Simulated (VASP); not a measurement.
Given:

```
PbI2
1.0
    2.33922    -4.05165     0.00000
    2.33922     4.05165     0.00000
    0.00000     0.00000     7.67084
Pb I
1 2
Direct
  0.00000   0.00000   0.00000
  0.33333   0.66667   0.24244
  0.66667   0.33333   0.75756
```

Calculation: PBE GGA, VASP's PBE PAW potentials (set 64) (plane waves; VASP 6.6.1). Settings: 480 eV cut-off, 6×6×4 Γ-centred mesh, Gaussian smearing of 0.050 eV, potentials Pb_d I, no spin–orbit coupling (which would lower the gaps markedly in this heavy-element compound).

Without a dispersion term in the relaxation, distances and binding between the weakly bound layers, chains or molecules are unreliable, and so is what depends on them.

Each relaxation starts from this cell; other phases were not tried.

**Question.** The cell is relaxed at 2 GPa. What happens?

**Answer.** The volume per atom goes from 48.47 to 40.21 Å³ (-17.0 %), and the cell becomes a = b = 4.513 Å, c = 6.837 Å, α = β = 90.00°, γ = 120.00°, space group P-3m1. The gap on the mesh goes from 2.42 to 2.09 eV.

**Question.** The cell is relaxed at 10 GPa. What happens?

**Answer.** The volume per atom goes from 48.47 to 32.30 Å³ (-33.3 %), and the cell becomes a = b = 4.100 Å, c = 6.658 Å, α = β = 90.00°, γ = 120.00°, space group P-3m1. The gap on the mesh goes from 2.42 to 1.03 eV.

Failed runs are left out, and for metals the shear rows, which the mesh's noise covers.

The compound is PbI2 in the 1T layered structure.
